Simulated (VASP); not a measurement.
# CeSi2Pd2 (P1) in VASP: single point with PBE

Aim: the single point of CeSi2Pd2 with PBE.

Everything below comes from runs of VASP 6.6.1. Logs are shortened: lines on timing, memory, paths and dates and some standing lists are left out, and cuts for length are marked.

## (1) The cell of the first run

The typed cell holds 5 atoms: a = 4.284 Å, b = 4.271 Å, c = 5.815 Å, α = 70.30°, β = 67.93°, γ = 88.64°.

## (2) Single point, PBE

Contents of INCAR:

```
PREC = Accurate ; ENCUT = 500
EDIFF = 1E-6 ; ISMEAR = -1
SIGMA = 0.1 ; LREAL = False
LASPH = True ; NELM = 200
ALGO = Normal ; ISIF = 2
LWAVE = False ; LCHARG = False
GGA = PE ; NBANDS = 28
GGA_COMPAT = False ; LMAXMIX = 6
```

Contents of KPOINTS:

```
Automatic mesh
0
Gamma
  5 5 4
  0 0.5 0.5
```

Contents of POSCAR:

```
CeSi2Pd2
1.0
    0.0507820000      4.2837450000      0.0028670000
    4.2701030000      0.0507820000      0.0959690000
    2.0468000000      2.1638690000     -4.9938800000
Pd Ce Si
2 1 2
Direct
    0.7353790000      0.2525530000      0.5209540000
    0.1983300000      0.6975450000      0.5069630000
    0.0498960000      0.9682520000      0.9957090000
    0.4160560000      0.3430550000      0.2233470000
    0.6074490000      0.6715370000      0.7623780000
```

Potentials or basis: VASP PAW PBE potentials, release 64 (Pd, Ce, Si).

Launch:

```
cat potpaw_PBE.64/Pd/POTCAR potpaw_PBE.64/Ce/POTCAR potpaw_PBE.64/Si/POTCAR > POTCAR
mpirun -np 1 vasp_std > vasp.out
```

OUTCAR:

```text
PREC = Accurate
   ENCUT = 500
   EDIFF = 1E-6
   ISMEAR = -1
   LREAL = False
   LASPH = True
   NELM = 200
   ISIF = 2
   GGA = PE

 ion  position               nearest neighbor table
   1  0.735  0.253  0.521-   5 2.36   4 2.51   5 2.56   4 2.73   2 2.74   2 2.96   2 3.06   3 3.09
                             2 3.38
   2  0.198  0.698  0.507-   5 2.39   4 2.52   4 2.66   5 2.67   1 2.74   1 2.96   1 3.06   3 3.11
                             3 3.26   1 3.38
   3  0.050  0.968  0.996-   5 2.78   1 3.09   2 3.11   4 3.14   2 3.26
   4  0.416  0.343  0.223-   5 2.39   1 2.51   2 2.52   2 2.66   1 2.73   3 3.14
   5  0.607  0.672  0.762-   1 2.36   4 2.39   2 2.39   1 2.56   2 2.67   3 2.78

  LATTYP: Found a triclinic cell.
 ALAT       =     8.5457176857
 B/A-ratio  =     0.5013092061
 C/A-ratio  =     1.1806098772
 COS(alpha) =     0.0016089471
 COS(beta)  =     0.6027586954
 COS(gamma) =     0.7588498475

  Lattice vectors:

 A1 = (   2.3248670000,   6.4544030000,   5.0955830000)
 A2 = (   0.0507820000,   4.2837450000,   0.0028670000)
 A3 = (   0.2272850000,   0.0067890000,  10.0865960000)

Analysis of symmetry for initial positions (statically):
=====================================================================
 Subroutine PRICEL returns:
 Original cell was already a primitive cell.

 Routine SETGRP: Setting up the symmetry group for a
 triclinic supercell.

 Subroutine GETGRP returns: Found  1 space group operations
 (whereof  1 operations were pure point group operations)
 out of a pool of  2 trial point group operations.

The static configuration has the point symmetry C_1 .

Analysis of symmetry for dynamics (positions and initial velocities):
=====================================================================
 Subroutine PRICEL returns:
 Original cell was already a primitive cell.

 Routine SETGRP: Setting up the symmetry group for a
 triclinic supercell.

 Subroutine GETGRP returns: Found  1 space group operations
 (whereof  1 operations were pure point group operations)
 out of a pool of  2 trial point group operations.

The dynamic configuration has the point symmetry C_1 .

 Subroutine INISYM returns: Found  1 space group operations
 (whereof  1 operations are pure point group operations),
 and found     1 'primitive' translations

----------------------------------------------------------------------------------------

                                     Primitive cell

  volume of cell :      92.1924

  direct lattice vectors                    reciprocal lattice vectors
     0.050782000  4.283745000  0.002867000    -0.005003269  0.233433588  0.099097098
     4.270103000  0.050782000  0.095969000     0.232109195 -0.002814411  0.093913166
     2.046800000  2.163869000 -4.993880000     0.004457645  0.000079929 -0.198383449

  length of vectors
     4.284046948  4.271483172  5.814684578     0.253646422  0.250404237  0.198433540

  position of ions in fractional coordinates (direct lattice)
     0.735379000  0.252553000  0.520954000
     0.198330000  0.697545000  0.506963000
     0.049896000  0.968252000  0.995709000
     0.416056000  0.343055000  0.223347000
     0.607449000  0.671537000  0.762378000

  ion indices of the primitive-cell ions
   primitive index   ion index
                 1           1
                 2           2
                 3           3
                 4           4
                 5           5

----------------------------------------------------------------------------------------

 KPOINTS: Automatic mesh

Automatic generation of k-mesh.
 Grid dimensions read from file:
 generate k-points for:    5    5    4

 Generating k-lattice:

  Cartesian coordinates                     Fractional coordinates (reciprocal lattice)
    -0.001000654  0.046686718  0.019819420     0.200000000  0.000000000 -0.000000000
     0.046421839 -0.000562882  0.018782633    -0.000000000  0.200000000  0.000000000
     0.001114411  0.000019982 -0.049595862     0.000000000  0.000000000  0.250000000

  Length of vectors
     0.050729284  0.050080847  0.049608385

  Shift w.r.t. Gamma in fractional coordinates (k-lattice)
     0.000000000  0.500000000  0.500000000

 Subroutine IBZKPT returns following result:
 ===========================================

 Found     50 irreducible k-points:

 Following reciprocal coordinates:
            Coordinates               Weight
  0.000000  0.100000  0.125000      2.000000
  0.200000  0.100000  0.125000      2.000000
  0.400000  0.100000  0.125000      2.000000
 -0.400000  0.100000  0.125000      2.000000
 -0.200000  0.100000  0.125000      2.000000
  0.000000  0.300000  0.125000      2.000000
[... 16 lines left out ...]
  0.400000 -0.100000  0.125000      2.000000
 -0.400000 -0.100000  0.125000      2.000000
 [... further k-points ...]
   k-points           NKPTS =     50   k-points in BZ     NKDIM =     50   number of bands    NBANDS=     28
   number of dos      NEDOS =    301   number of ions     NIONS =      5
   total plane-waves  NPLWV =  43008
   dimension x,y,z NGX =    32 NGY =   32 NGZ =   42
   dimension x,y,z NGXF=    64 NGYF=   64 NGZF=   84
   ions per type =               2   1   2
   NGX,Y,Z   is equivalent  to a cutoff of  12.42, 12.45, 12.01 a.u.
   NGXF,Y,Z  is equivalent  to a cutoff of  24.84, 24.91, 24.02 a.u.
 SYSTEM =  unknown system
   PREC   = accura    normal or accurate (medium, high low for compatibility)
   ISTART =      0    job   : 0-new  1-cont  2-samecut
   ICHARG =      2    charge: 1-file 2-atom 10-const
   ISPIN  =      1    spin polarized calculation?
   LNONCOLLINEAR =      F non collinear calculations
   LSORBIT =      F    spin-orbit coupling
   LASPH  =      T    aspherical Exc in radial PAW
   ENCUT  =  500.0 eV  36.75 Ry    6.06 a.u.   7.81  7.79 10.60*2*pi/ulx,y,z
   NELM   =    200;   NELMIN=  2; NELMDL= -5     # of ELM steps
   EDIFF  = 0.1E-05   stopping-criterion for ELM
   LREAL  =      F    real-space projection
   EDIFFG = 0.1E-04   stopping-criterion for IOM
   NSW    =      0    number of steps for IOM
   IBRION =     -1    ionic relax: 0-MD 1-quasi-New 2-CG
   NFREE  =      0    steps in history (QN), initial steepest desc. (CG)
   ISIF   =      2    stress and relaxation
   ISYM   =      2    0-nonsym 1-usesym 2-fastsym
   POTIM  = 0.5000    time-step for ionic-motion
   TEBEG  =    0.0;   TEEND  =   0.0 temperature during run
   PSTRESS=    0.0 pullay stress
   NELECT =      40.0000    total number of electrons
   NUPDOWN=      -1.0000    fix difference up-down
   EMIN   =  10.00;   EMAX   =-10.00  energy-range for DOS
   EFERMI =   0.00;   METHOD = LEGACY
   ISMEAR =    -1;   SIGMA  =   0.10  broadening in eV -4-tet -1-fermi 0-gaus
   EFERMI_NEDOS =   21; number of points for ismear=-14 and -15
   IALGO  =     38    algorithm
   IMIX   =      4    mixing-type and parameters
     AMIX     =   0.40;   BMIX     =  1.00
     AMIX_MAG =   1.60;   BMIX_MAG =  1.00
  volume/ion in A,a.u.               =      18.44       124.43
  Fermi-wavevector in a.u.,A,eV,Ry     =   1.239357  2.342045 20.898625  1.536006
  Thomas-Fermi vector in A             =   2.373844
   LORBIT       =      0    0 simple, 1 ext, 2 COOP (PROOUT), +10 PAW based schemes
   GGA     = PE    functional components
   LHFCALC =     F    Hartree Fock is set to
   AEXX    =    0.0000 exact exchange contribution
   IVDW    =     0    specifies the selected vdW correction
   LEPSILON=     F    determine dielectric tensor
   LRPA    =     F    only Hartree local field effects (RPA)
 non-spin polarized calculation
  energy-cutoff  :      500.00
  volume of cell :       92.19
 maximum number of plane-waves:      2355
   NGX = 15   NGY = 15   NGZ = 21

 number of electron      40.0000002 magnetization

 Free energy of the ion-electron system (eV)
  ---------------------------------------------------
  ext. energy  EPLUGINS =         0.00000000
  ---------------------------------------------------
  free energy    TOTEN  =       -31.08965815 eV

  energy without entropy =      -30.86694982  energy(sigma->0) =      -30.97830399

 E-fermi :   8.7213     XC(G=0): -11.4157

 val. band max:        8.7204433446   @ k =   0.0000   0.5000   0.3750
 cond. band min:       8.7223497607   @ k =   0.0000   0.1000   0.1250
 fundamental gap:      0.0019064162
 Fermi energy:         8.7213369075

 k-point     1 :       0.0000    0.1000    0.1250
  band No.  band energies     occupation
      1     -25.7725      2.00000
      2      -8.6519      2.00000
      3      -8.5293      2.00000
      4      -8.4831      2.00000
      5      -1.1909      2.00000
      6       1.5898      2.00000
[... 20 lines left out ...]
     27       9.2947      0.00645
     28      10.0252      0.00000

 k-point     2 :       0.2000    0.1000    0.1250
  band No.  band energies     occupation
      1     -25.7687      2.00000
      2      -8.6625      2.00000
      3      -8.5811      2.00000
      4      -8.4958      2.00000
      5      -0.9393      2.00000
      6       1.6873      2.00000
[... 20 lines left out ...]
     27       9.3074      0.00568
     28       9.5777      0.00038

 k-point     3 :       0.4000    0.1000    0.1250
  band No.  band energies     occupation
      1     -25.7621      2.00000
      2      -8.7875      2.00000
      3      -8.5994      2.00000
      4      -8.4802      2.00000
      5      -0.2615      2.00000
      6       1.4452      2.00000
[... 20 lines left out ...]
     27       9.4360      0.00157
     28      10.0227      0.00000

 k-point     4 :      -0.4000    0.1000    0.1250
  band No.  band energies     occupation
      1     -25.7619      2.00000
      2      -8.7932      2.00000
      3      -8.6037      2.00000
      4      -8.4790      2.00000
      5      -0.1066      2.00000
      6       1.2674      2.00000
[... 20 lines left out ...]
     27       9.7954      0.00004
     28      10.3729      0.00000

 k-point     5 :      -0.2000    0.1000    0.1250
  band No.  band energies     occupation
      1     -25.7684      2.00000
      2      -8.6852      2.00000
      3      -8.5793      2.00000
      4      -8.4909      2.00000
      5      -0.7388      2.00000
      6       1.3921      2.00000
[... 20 lines left out ...]
     27       9.3790      0.00278
     28       9.6467      0.00019

 k-point     6 :       0.0000    0.3000    0.1250
  band No.  band energies     occupation
      1     -25.7661      2.00000
      2      -8.7170      2.00000
      3      -8.5872      2.00000
      4      -8.4858      2.00000
      5      -0.6288      2.00000
      6       1.6476      2.00000
[... 463 lines left out ...]
      5      -1.0827      2.00000
      6       1.3303      2.00000
[... 20 lines left out ...]
     27       9.4077      0.00209
     28      10.4986      0.00000

 k-point    22 :       0.2000   -0.1000    0.1250
  band No.  band energies     occupation
      1     -25.7685      2.00000
      2      -8.6688      2.00000
      3      -8.5856      2.00000
      4      -8.4912      2.00000
      5      -0.8773      2.00000
      6       1.5688      2.00000
[... 20 lines left out ...]
     27       9.3106      0.00551
     28       9.6355      0.00021

 k-point    23 :       0.4000   -0.1000    0.1250
  band No.  band energies     occupation
      1     -25.7621      2.00000
      2      -8.7905      2.00000
      3      -8.5993      2.00000
      4      -8.4784      2.00000
      5      -0.2503      2.00000
      6       1.4812      2.00000
[... 20 lines left out ...]
     27       9.3571      0.00346
     28       9.7991      0.00004

 k-point    24 :      -0.4000   -0.1000    0.1250
  band No.  band energies     occupation
      1     -25.7619      2.00000
      2      -8.7883      2.00000
      3      -8.6089      2.00000
      4      -8.4796      2.00000
      5      -0.0526      2.00000
      6       1.1239      2.00000
[... 20 lines left out ...]
     27       9.9510      0.00001
     28      10.2595      0.00000

 [... further k-points ...]

------------------------ aborting loop because EDIFF is reached ----------------------------------------

  FORCE on cell =-STRESS in cart. coord.  units (eV):
  Direction    XX          YY          ZZ          XY          YZ          ZX
  --------------------------------------------------------------------------------------
  -------------------------------------------------------------------------------------
  Total       -0.3111043     -0.5462810     -1.2313621     -0.6285396      1.1169555     -1.3647642
  in kB       -5.4065630     -9.4936094    -21.3993745    -10.9231517     19.4111452    -23.7177182
  external PRESSURE =     -12.0998490 kB  Pullay stress =       0.0000000 kB

 VOLUME and BASIS-vectors are now :
 -----------------------------------------------------------------------------
  energy-cutoff  :      500.00
  volume of cell :       92.19
      direct lattice vectors                 reciprocal lattice vectors
     0.050782000  4.283745000  0.002867000    -0.005003269  0.233433588  0.099097098
     4.270103000  0.050782000  0.095969000     0.232109195 -0.002814411  0.093913166
     2.046800000  2.163869000 -4.993880000     0.004457645  0.000079929 -0.198383449

 POSITION                                       TOTAL-FORCE (eV/Angst)
 -----------------------------------------------------------------------------------
      2.18206      4.29028     -2.57524         0.078126      0.187534      0.766103
      4.02631      1.98202     -2.46420         0.577093      1.208662      0.348158
      6.17509      2.41750     -4.87939         0.900021     -1.314010     -0.660873
      1.94315      2.28299     -1.08125         0.205408     -0.280935     -0.646808
      4.45881      4.28594     -3.74104        -1.760649      0.198750      0.193420
 -----------------------------------------------------------------------------------
    total drift:                                0.000380     -0.000327     -0.000149

  FREE ENERGIE OF THE ION-ELECTRON SYSTEM (eV)
  ---------------------------------------------------
  free  energy   TOTEN  =       -31.0896581549 eV

  energy  without entropy=      -30.8669498244  energy(sigma->0) =      -30.97830399
```

Run time: 2.3 min. Hardware: 1 thread of Intel Xeon Platinum 8375C at 2.90GHz (Ice Lake), shared host; peak memory 0.3 GiB.

What came out:

```
Free energy            : -31.0897 eV
Pressure               : -1.2 GPa
Largest force          : 1.782 eV/Å
Band gap on the k mesh : zero (bands 20 and 21 overlap by 0.63 eV)
```

Forces on the atoms (eV/Å):
```
Pd   0.078  0.188  0.766
Pd   0.577  1.209  0.348
Ce   0.900 -1.314 -0.661
Si   0.205 -0.281 -0.647
Si  -1.761  0.199  0.193
```

Caveat: spin-orbit coupling is left out, which moves the levels of the heavy elements; semilocal functionals describe open f shells poorly, which spoils levels, moments and volumes; forces of over 1 eV/Å act on the atoms, so gaps and moduli don't describe the material at rest.
